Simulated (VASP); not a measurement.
An input for the unnamed code (written as the equivalent of a VASP run, and not itself run):

Unnamed-code input:
```yaml
crystal:
  lattice:
    - [3.9900000, 0.0000000, 0.0000000]
    - [0.0000000, 3.9900000, 0.0000000]
    - [0.0000000, 0.0000000, 3.9900000]
  atoms:
    - { symbol: Tl, position: [-0.0066520, -0.0049210, 0.0089340] }
    - { symbol: Br, position: [0.5066520, 0.5049210, 0.4910660] }
kpoints:
  mp_grid: { grid: [4, 4, 4] }
hamiltonian:
  xc: pbesol
  pseudopotentials: { kind: paw }
scf:
  occupations: { method: fermi_dirac, width: 0.01 }
  max_iter: 100
output: { forces: true, stress: true, eigenvalues: true }
```

Translate this input to VASP (INCAR, KPOINTS, POSCAR, choice of POTCAR).

Several could match; the one computed here: 
File POSCAR:
```
TlBr
3.990
  1.0000000000   0.0000000000   0.0000000000
  0.0000000000   1.0000000000   0.0000000000
  0.0000000000   0.0000000000   1.0000000000
Tl Br
1 1
Cartesian
 -0.0066520000  -0.0049210000   0.0089340000
  0.5066520000   0.5049210000   0.4910660000
```

### INCAR
```
SYSTEM = TlBr
PREC = Accurate
ENCUT = 300
EDIFF = 1E-6
NELM = 100
ALGO = Normal
LREAL = .FALSE.
LASPH = .TRUE.
ISMEAR = -1
SIGMA = 0.01
GGA = PS
LMAXMIX = 4
LWAVE = .FALSE.
LCHARG = .FALSE.
ISIF = 2
```

### KPOINTS
```
Regular mesh
0
G
4 4 4
```

POTCAR, in this order: Tl_d Br (PBE.64 set). Program: vasp_std.

What does not carry over: each code has its own PAW files, so the cut-off isn't converted (ENCUT is set for VASP's; basis.ecutwfc is left out, and the unnamed code then takes the one that its files recommend); the unnamed code stops its SCF on the density residual and VASP on the energy change (EDIFF).

The structure is a typed TlBr crystal. The cell was not relaxed at this level, atoms are displaced from their ideal sites.
